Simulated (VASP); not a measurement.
Computed with PBE GGA, VASP's PBE PAW potentials (set 64) (plane waves; VASP 6.6.1).

A VASP calculation is set up with these files.

**INCAR**
```
SYSTEM  =  GaAs
PREC  =  Normal; ENCUT  =  500; LREAL  =  .FALSE.
LASPH  =  .TRUE.; NBANDS  =  240
EDIFF  =  1E-8; NELM  =  1; ALGO  =  Exact
ISMEAR  =  0; SIGMA  =  0.01
GGA  =  PE
LWAVE  =  .TRUE.; LCHARG  =  .FALSE.
LOPTICS  =  .TRUE.
```

KPOINTS:
```
Automatic mesh
0
Gamma
4 4 4
0 0 0
```

POSCAR:
```
GaAs
2.8250
  0.0000000000   1.0000000000   1.0000000000
  1.0000000000   0.0000000000   1.0000000000
  1.0000000000   1.0000000000   0.0000000000
Ga As
1 1
Cartesian
  0.0000000000   0.0000000000   0.0000000000
  0.5000000000   0.5000000000   0.5000000000
```

POTCAR, in this order: Ga_d_GW As_GW (PBE.64 set). Program: vasp_std. Read from the step before: WAVECAR.

The run wrote:

File OUTCAR:
```
 ion  position               nearest neighbor table
   1  0.000  0.000  0.000-   2 2.45   2 2.45   2 2.45   2 2.45
   2  0.250  0.250  0.250-   1 2.45   1 2.45   1 2.45   1 2.45
  LATTYP: Found a face centered cubic cell.
 ALAT       =     5.6500000000
 Subroutine PRICEL returns:
 Original cell was already a primitive cell.
 Subroutine GETGRP returns: Found 24 space group operations
The static configuration has the point symmetry T_d .
The dynamic configuration has the point symmetry T_d .
 Subroutine INISYM returns: Found 24 space group operations
 Subroutine IBZKPT returns following result:
 Found      8 irreducible k-points:

 Following reciprocal coordinates:
            Coordinates               Weight
  0.000000  0.000000  0.000000      1.000000
  0.250000  0.000000  0.000000      8.000000
  0.500000  0.000000  0.000000      4.000000
  0.250000  0.250000  0.000000      6.000000
  0.500000  0.250000  0.000000     24.000000
 -0.250000  0.250000  0.000000     12.000000
  0.500000  0.500000  0.000000      3.000000
 -0.250000  0.500000  0.250000      6.000000
   k-points           NKPTS =      8   k-points in BZ     NKDIM =      8   number of bands    NBANDS=    240
   number of dos      NEDOS =    301   number of ions     NIONS =      2
   total plane-waves  NPLWV =  13824
   dimension x,y,z NGX =    24 NGY =   24 NGZ =   24
   dimension x,y,z NGXF=    48 NGYF=   48 NGZF=   48
   ions per type =               1   1
   PREC   = normal    normal or accurate (medium, high low for compatibility)
   ISTART =      1    job   : 0-new  1-cont  2-samecut
   ICHARG =      0    charge: 1-file 2-atom 10-const
   ISPIN  =      1    spin polarized calculation?
   LNONCOLLINEAR =      F non collinear calculations
   LSORBIT =      F    spin-orbit coupling
   INIWAV =      1    electr: 0-lowe 1-rand  2-diag
   ENCUT  =  500.0 eV  36.75 Ry    6.06 a.u.   7.28  7.28  7.28*2*pi/ulx,y,z
   NELM   =      1;   NELMIN=  2; NELMDL=  0     # of ELM steps
   EDIFF  = 0.1E-07   stopping-criterion for ELM
...
```

### OSZICAR
```
       N       E                     dE             d eps       ncg     rms          rms(c)
DIA:   1    -0.806301888967E+01   -0.80630E+01    0.00000E+00     0   0.000E+00
   1 F= -.80630189E+01 E0= -.80630189E+01  d E =0.000000E+00
 imaginary and real dielectric function
```

### OUTCAR
```


 plasma frequency squared (from intraband transitions) (eV^2)
  --------------------------------------------------------------------------------------
       0.000       0.000       0.000
       0.000       0.000       0.000
       0.000       0.000       0.000

 plasma frequency squared (from interband transitions, int dw w eps(2)(w)) (eV^2)
  --------------------------------------------------------------------------------------
     512.349       0.000      -0.000       0.000      -0.000       0.000
      -0.000      -0.000     512.349       0.000      -0.000      -0.000
      -0.000      -0.000      -0.000       0.000     512.349       0.000
```
(Selected blocks of OUTCAR.)

File OUTCAR:
```
 val. band max:        3.9141786651   @ k =   0.0000   0.0000   0.0000

 cond. band min:       4.4289019736   @ k =   0.0000   0.0000   0.0000



 k-point     1 :       0.0000    0.0000    0.0000
  band No.  band energies     occupation
      1     -10.9479      2.00000
      2     -10.9479      2.00000
      3     -10.9479      2.00000
      4     -10.8698      2.00000
      5     -10.8698      2.00000
      6      -8.8286      2.00000
      7       3.9142      2.00000
      8       3.9142      2.00000
      9       3.9142      2.00000
     10       4.4289      0.00000
     11       7.6105      0.00000
     12       7.6105      0.00000
     13       7.6105      0.00000
     14      11.5033      0.00000
     15      13.9933      0.00000
     16      13.9933      0.00000
     17      15.4353      0.00000
     18      15.4353      0.00000
     19      15.4353      0.00000
     20      18.4731      0.00000
     21      29.3380      0.00000
     22      29.3380      0.00000
     23      29.3380      0.00000
     24      30.1053      0.00000
     25      30.1053      0.00000
     26      30.1053      0.00000
     27      30.7553      0.00000
     28      30.7554      0.00000
     29      30.7554      0.00000
     30      31.2819      0.00000
     31      31.2819      0.00000
     32      39.0073      0.00000
     33      42.5864      0.00000
     34      42.5864      0.00000
     35      42.5864      0.00000
     36      42.7081      0.00000
     37      42.7081      0.00000
     38      43.6910      0.00000
     39      44.2517      0.00000
     40      44.2517      0.00000
     41      44.2517      0.00000
     42      44.4958      0.00000
     43      44.4958      0.00000
     44      44.4958      0.00000
     45      45.3847      0.00000
     46      45.3847      0.00000
     47      45.3847      0.00000
     48      46.2426      0.00000
     49      46.2426      0.00000
     50      46.2426      0.00000
     51      47.0466      0.00000
     52      47.0466      0.00000
...
```

This step reads the orbitals of the step before and diagonalises the Hamiltonian once, for 240 bands, without a self-consistency loop. Its total energy is therefore only as good as the density of the step before.

The compound is GaAs in the zinc blende structure. The cell was not relaxed at this level. The k-mesh is coarse (spacing up to 0.48 per Å, 2π included), so the numbers may not be converged in it.
